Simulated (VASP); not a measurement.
Method: PBE GGA, VASP's PBE PAW potentials (set 64) (plane waves; VASP).

VASP ran on this input.

### INCAR
```
SYSTEM  =  YbSe
NELM  =  100
GGA  =  PE   # PBE
EDIFF  =  1E-6
ISMEAR  =  0
SIGMA  =  0.05
LCHARG  =  .False.
LASPH  =  .True.   # aspherical one-centre terms
ALGO  =  Normal   # blocked Davidson
ISIF  =  2   # forces and stress, cell fixed
LMAXMIX  =  6   # l cut-off of mixed one-centre charges
LREAL  =  .False.
ENCUT  =  800   # plane-wave cut-off (eV)
PREC  =  Accurate
LWAVE  =  .False.
```

KPOINTS:
```
Automatic mesh
0
Gamma
4 4 4
0 0 0
```

File POSCAR:
```
YbSe
1
    4.7230640000     0.0000000000     0.0000000000
    0.0000000000     4.7230640000     0.0000000000
    0.0000000000     0.0000000000     5.9514540000
Yb Se
2 2
Direct
  0.5000000000   0.0000000000   0.2368000000
  0.0000000000   0.5000000000   0.7632000000
  0.0000000000   0.0000000000   0.0000000000
  0.5000000000   0.5000000000   0.0000000000
```

POTCAR, in this order: Yb_2 Se (PBE.64 set). Program: vasp_std.

The resulting files:

**OSZICAR**
```
       N       E                     dE             d eps       ncg     rms          rms(c)
DAV:   1     0.156786917388E+03    0.15679E+03   -0.15398E+04   648   0.188E+03
DAV:   2    -0.396282276564E+01   -0.16075E+03   -0.15598E+03   844   0.370E+02
DAV:   3    -0.166333571857E+02   -0.12671E+02   -0.11761E+02   774   0.614E+01
DAV:   4    -0.169111832254E+02   -0.27783E+00   -0.27707E+00   782   0.983E+00
DAV:   5    -0.169162444968E+02   -0.50613E-02   -0.50606E-02   820   0.133E+00    0.197E+01
DAV:   6    -0.147417486222E+02    0.21745E+01   -0.42112E+00   702   0.898E+00    0.120E+01
DAV:   7    -0.144032775344E+02    0.33847E+00   -0.44317E+00   750   0.773E+00    0.315E+00
DAV:   8    -0.143179098208E+02    0.85368E-01   -0.14528E+00   674   0.473E+00    0.139E+00
DAV:   9    -0.142840955578E+02    0.33814E-01   -0.81813E-02   690   0.132E+00    0.511E-01
DAV:  10    -0.142817511733E+02    0.23444E-02   -0.40748E-02   718   0.631E-01    0.286E-01
DAV:  11    -0.142817824208E+02   -0.31247E-04   -0.20529E-03   690   0.252E-01    0.471E-02
DAV:  12    -0.142818426275E+02   -0.60207E-04   -0.84878E-05   708   0.548E-02    0.908E-03
DAV:  13    -0.142818543877E+02   -0.11760E-04   -0.11720E-05   716   0.213E-02    0.654E-03
DAV:  14    -0.142818572997E+02   -0.29121E-05   -0.38231E-06   568   0.108E-02    0.171E-03
DAV:  15    -0.142818572663E+02    0.33366E-07   -0.55171E-07   454   0.416E-03
   1 F= -.14281857E+02 E0= -.14277069E+02  d E =-.957562E-02
```

### OUTCAR
```
------------------------ aborting loop because EDIFF is reached ----------------------------------------
  FORCE on cell =-STRESS in cart. coord.  units (eV):
  Direction    XX          YY          ZZ          XY          YZ          ZX
  --------------------------------------------------------------------------------------
  Total        7.4949299      7.4949299     -2.7007469      0.0000000      0.0000000      0.0000000
  in kB       90.4497590     90.4497590    -32.5929544      0.0000000      0.0000000      0.0000000
  external PRESSURE =      49.4355212 kB  Pullay stress =       0.0000000 kB
  volume of cell :      132.76
      direct lattice vectors                 reciprocal lattice vectors
     4.723064000  0.000000000  0.000000000     0.211726964  0.000000000  0.000000000
     0.000000000  4.723064000  0.000000000     0.000000000  0.211726964  0.000000000
     0.000000000  0.000000000  5.951454000     0.000000000  0.000000000  0.168026166
 POSITION                                       TOTAL-FORCE (eV/Angst)
 -----------------------------------------------------------------------------------
      2.36153      0.00000      1.40930         0.000000      0.000000     -0.449948
      0.00000      2.36153      4.54215         0.000000      0.000000      0.449948
      0.00000      0.00000      0.00000        -0.000000      0.000000      0.000000
      2.36153      2.36153      0.00000         0.000000      0.000000      0.000000
 -----------------------------------------------------------------------------------
    total drift:                                0.000000      0.000000      0.000000
  FREE ENERGIE OF THE ION-ELECTRON SYSTEM (eV)
  ---------------------------------------------------
  free  energy   TOTEN  =       -14.2818572663 eV

  energy  without entropy=      -14.2722816463  energy(sigma->0) =      -14.27706946
```
(Selected blocks of OUTCAR.)

The 4f electrons are frozen in the core of the lanthanide potential, so 4f levels, which can set the real gap, are missing. Ytterbium is divalent here, with a full 4f shell that carries no moment.

The structure was generated: YbSe was put into the litharge type (P4/nmm), which need not be its known phase. The cell was not relaxed at this level. The k-mesh is coarse (spacing up to 0.33 per Å, 2π included), so the numbers may not be converged in it. The run is one of a series of settings (ENCUT = 800 against the base run), some of them coarse on purpose.
